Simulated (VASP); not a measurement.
A 62-atom supercell of SiC (zinc blende) holds Si vacancy with a neighbouring C vacancy in charge state -1. Its atoms are relaxed twice with PBE, with the total moment held at 1 and at 3 μB. The energies are then computed at these fixed geometries, where forces of up to 0.77 eV/Å (1 μB) and 0.19 eV/Å (3 μB) remain. All values below come from HSE06 screened hybrid, VASP's PBE PAW potentials (set 64) (plane waves; VASP). Settings: PREC = Normal, LREAL = Auto, ISYM = 0, NELECT = 249.0, EDIFF = 1E-5, 400 eV cut-off, 1×1×1 Γ-centred mesh, Gaussian smearing of 0.050 eV, potentials Si C.

The cell is charged, with a uniform compensating background. The supercell is sampled at Γ alone, which is coarse: total energies, pressure and levels can be off, energies of defects by several tenths of an eV.

### Question
Which spin state lies lower in these runs, and by how much?

### Answer
The state with 1 μB lies lower, by 0.05 eV. That is too little to settle the order, given the sampling at Γ alone and the forces that remain.

The cell is a supercell with a defect, built from SiC (zinc blende). The cell's shape comes from a PBE relaxation.
